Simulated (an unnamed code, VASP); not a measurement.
# Si31HO64 (V_Si-H) in two plane-wave programs, part 2 of 2

Aim: how closely do two programs agree when they are given the same cell, functional and k mesh? Of the first pair: The structure shown is the start of the unnamed-code relaxation below; VASP solves that cell, so the two are compared at the walk's first step.

VASP 6.6.1 and the unnamed code.

So far. Step 3 (VASP: single point, r2SCAN, start cell, pair 1): The run ends at a pressure of 10.93 GPa, with forces up to 6.6 eV/Å.

### 6. VASP: single point, r2SCAN, relaxed atoms in a fixed cell, pair 2

Level of this step: r2SCAN; plane waves and PAW (Si, O, H) (VASP).

The same cell, functional and mesh now go to VASP, with its own data sets.

The input, INCAR:

```
SYSTEM = Si31HO64
PREC = Accurate
ENCUT = 580
EDIFF = 1E-06
NELM = 120
ISMEAR = 0
SIGMA = 0.01
LREAL = Auto
ALGO = Normal
METAGGA = R2SCAN
LASPH = .TRUE.
NELECT = 512
NBANDS = 328
LORBIT = 11
LWAVE = .FALSE.
LCHARG = .FALSE.
ISIF = 2
ISYM = 0
GGA_COMPAT = .FALSE.
EFERMI = MIDGAP
LMIXTAU = .TRUE.
NCORE = 2
```

The input, POSCAR:

```
Si31HO64
1.0
    0.0000000000      8.3695907200      5.3368095000
    8.3695907200      0.0000000000      5.3368095000
    8.3695907200      8.3695907200      0.0000000000
Si O H
31 64 1
Direct
    0.0027392537      0.0014988371      0.9979806326
    0.2494108641      0.2507643270      0.2500167337
[... 1 atom line left out ...]
    0.3792847169      0.3785207451      0.3735564201
[... 1 atom line left out ...]
    0.2645277306      0.2640667027      0.7358205097
[... 1 atom line left out ...]
    0.3792870711      0.3785020985      0.8688699887
[... 1 atom line left out ...]
    0.2509750696      0.7495573090      0.2508997754
[... 1 atom line left out ...]
    0.3737689373      0.8761729524      0.3751343218
[... 1 atom line left out ...]
    0.2509823533      0.7495568563      0.7487550669
    0.1302053217      0.6165910338      0.6266992934
[... 2 atom lines left out ...]
    0.7500111260      0.2501573255      0.2522309344
[... 1 atom line left out ...]
    0.8680046795      0.3836745970      0.3742734102
[... 1 atom line left out ...]
    0.7500024882      0.2501613209      0.7477981719
    0.6161323302      0.1333636434      0.6253393939
[... 2 atom lines left out ...]
    0.7505430281      0.7383111678      0.2556709977
    0.6226441217      0.6207901471      0.1299254574
[... 2 atom lines left out ...]
    0.6226230564      0.6207773926      0.6268373354
[... 10 atom lines left out ...]
    0.2504865996      0.2506787499      0.9044304487
[... 1 atom line left out ...]
    0.2504747001      0.2506609570      0.5946403589
    0.0284588173      0.2216712255      0.8750462018
    0.2643552866      0.4719068002      0.6319131615
    0.2219958123      0.0273648643      0.8754255170
    0.4687650528      0.2610534669      0.6351282427
[... 1 atom line left out ...]
    0.2493652210      0.7519724067      0.4024138050
[... 4 atom lines left out ...]
    0.2210491590      0.5293678431      0.3751056711
    0.4715485097      0.7792251975      0.1245696282
    0.9951650207      0.5010087469      0.6539171662
[... 2 atom lines left out ...]
    0.2493342051      0.7519330477      0.5965052940
[... 2 atom lines left out ...]
    0.2210447481      0.5293461835      0.8747177519
    0.4715318186      0.7792367913      0.6248196834
    0.4997758453      0.0006464655      0.1527394332
    0.7515083576      0.2492941326      0.4024458414
    0.4997337999      0.0006570558      0.3470285327
[... 1 atom line left out ...]
    0.5293941332      0.2194822329      0.3750464627
    0.7803838768      0.4708157977      0.1243654030
[... 5 atom lines left out ...]
    0.7514427159      0.2492522510      0.5970043699
    0.5293623238      0.2194823935      0.8763324555
    0.7803819072      0.4707919366      0.6246162946
[... 2 atom lines left out ...]
    0.5009070825      0.4991739837      0.1476126110
    0.7503953096      0.7503984598      0.4037878039
    0.5009805786      0.5006754567      0.3378094020
    0.7503738614      0.7503908628      0.0956141024
    0.5278864793      0.7302085205      0.3710566113
    0.7786915391      0.9690805018      0.1262137684
    0.7405117257      0.5333320075      0.3632278757
[... 1 atom line left out ...]
    0.5009470150      0.5006284592      0.6607828890
[... 1 atom line left out ...]
    0.5009096995      0.4991880687      0.8525175056
[... 5 atom lines left out ...]
    0.4790845947      0.6109099320      0.4548335691
```

The input, KPOINTS:

```
Points of the shifted mesh
1
Reciprocal
 0.2500000000  0.2500000000  0.2500000000 1
```

PAW data sets: Si, O and H (PBE family, release 64).

The run is started by

```sh
$ mpirun -np 8 vasp_std
```

Log:

```text
[banner, memory and clock lines left out]
running    8 mpi-ranks, on    1 nodes
[...]
[... a notice as in an earlier step ...]

 LDA part: xc-table for (None), standard interpolation
 POSCAR, INCAR and KPOINTS ok, starting setup
[...]
entering main loop
       N       E                     dE             d eps       ncg     rms          rms(c)
DAV:   1     0.283794256695E+04    0.28379E+04   -0.31550E+05   656   0.172E+03
DAV:   2    -0.932159571109E+03   -0.37701E+04   -0.36603E+04   760   0.371E+02
DAV:   3    -0.112934262070E+04   -0.19718E+03   -0.19586E+03   792   0.850E+01
DAV:   4    -0.113184016498E+04   -0.24975E+01   -0.24871E+01   776   0.104E+01
DAV:   5    -0.113187789577E+04   -0.37731E-01   -0.37666E-01   760   0.116E+00BRMIX: very serious problems
 the old and the new charge density differ
 old charge density:   509.00000 new  512.00000
    0.725E+01
DAV:   6    -0.971626026736E+03    0.16025E+03   -0.19893E+02   744   0.237E+01    0.385E+01
DAV:   7    -0.897217287582E+03    0.74409E+02   -0.29133E+01   744   0.133E+01    0.139E+01
DAV:   8    -0.942363443668E+03   -0.45146E+02   -0.22857E+01   728   0.961E+00    0.787E+00
DAV:   9    -0.894432603813E+03    0.47931E+02   -0.15050E+01   712   0.756E+00    0.253E+00
[...]
DAV:  21    -0.900585769391E+03   -0.11978E-05   -0.38625E-07   392   0.181E-03    0.791E-04
DAV:  22    -0.900585772042E+03   -0.26511E-05   -0.53799E-07   400   0.233E-03    0.401E-04
DAV:  23    -0.900585772464E+03   -0.42209E-06   -0.10652E-07   376   0.112E-03
   1 F= -.90058577E+03 E0= -.90058577E+03  d E =0.000000E+00
```

From OUTCAR (step 6):

```text
  Total       53.9344054     53.9380582     43.1575218      1.7687038      1.2758872     -1.6833144
  in kB      115.5729873    115.5808146     92.4798129      3.7900554      2.7340265     -3.6070793
  external PRESSURE =     107.8778716 kB  Pullay stress =       0.0000000 kB

 POSITION                                       TOTAL-FORCE (eV/Angst)
 -----------------------------------------------------------------------------------
      8.36523      8.37562      0.02262         0.001910     -0.002467     -0.016102
      4.19133      4.18000      2.66934        -0.004019      0.004158      0.007356
      2.09094      2.09062      1.35152        -0.005443     -0.004116     -0.006232
      6.29458      6.30097      4.04426        -0.008575     -0.003946     -0.051531
      4.19619     12.54475      5.32957        -0.005694      0.006047      0.014578
      8.36865      8.37251      2.82101        -0.003671     -0.000574      0.020543
      6.28072      6.28042      1.35177        -0.000541      0.002052     -0.005649
     10.43999     10.44656      4.04418         0.002950      0.004340     -0.051517
     12.55198      8.37488      2.67153        -0.001059     -0.000925     -0.002974
      8.37342      4.20049      5.33965         0.001161      0.003006     -0.000983
      6.27073      2.10039      4.00628        -0.000365     -0.001240     -0.003212
     10.47293      6.26801      6.67070        -0.020676      0.023325      0.001909
      8.36599      4.18893      2.67145        -0.000420     -0.000287     -0.002560
     12.54026      8.36739      5.33969        -0.002865     -0.002179      0.001528
[...]
-----------------------------------------------------------------------------------
    total drift:                               -0.005212     -0.015402     -0.018361

  FREE ENERGIE OF THE ION-ELECTRON SYSTEM (eV)
  ---------------------------------------------------
  free  energy   TOTEN  =      -900.5857724643 eV

  energy  without entropy=     -900.5857724643  energy(sigma->0) =     -900.58577246

[... 1 part as in an earlier step ...]

[... 2 further parts left out ...]
[key lines of the parts left out:]
E-fermi :  11.0656
```

The run ends at a pressure of 10.79 GPa, with forces up to 0.14 eV/Å.

### 7. Comparison

The two programs side by side:

```
              quantity  unnamed  VASP  difference
gap on the k mesh (eV)   6.650  6.622      +0.028
```

The largest component of a force difference here is 117 meV/Å. A gap on the mesh is an upper bound, since the band edges may lie between its points. The cell carries a charge of -3 e against a uniform background, so its pressure also hangs on how the neutralising background is counted, and in a defect's cell a gap may be the spacing between its levels.

### 8. What came out

```
r.m.s. force difference (single point, r2SCAN, start cell, pair 1)                    : 1.4 % of the r.m.s. force
r.m.s. force difference (single point, r2SCAN, relaxed atoms in a fixed cell, pair 2) : 18 meV/Å
```

**Reading.** The r.m.s. force difference is 18 meV/Å (single point, r2SCAN, relaxed atoms in a fixed cell, pair 2), beyond the 12 meV/Å picked in this series as the mark of a large difference. What causes the difference of the single point, r2SCAN, relaxed atoms in a fixed cell, pair 2 pair stays open here. How closely two codes agree says nothing of how well the functional describes the real material.

[Lines on the potential files, build, host, timing and source positions are cut from VASP's logs without a mark.]

[Logs are printed without paths, hosts, clocks, repeated set-up lines and the standing remarks that a program may print on its own settings, such as how far it seeks lower states.]

[Hosts, paths, dates, database ids (printed as entryN), source tags and the programs' standing remarks are cut or masked in the printed files.]

[VASP runs that did not converge can be left out without a line of their own.]
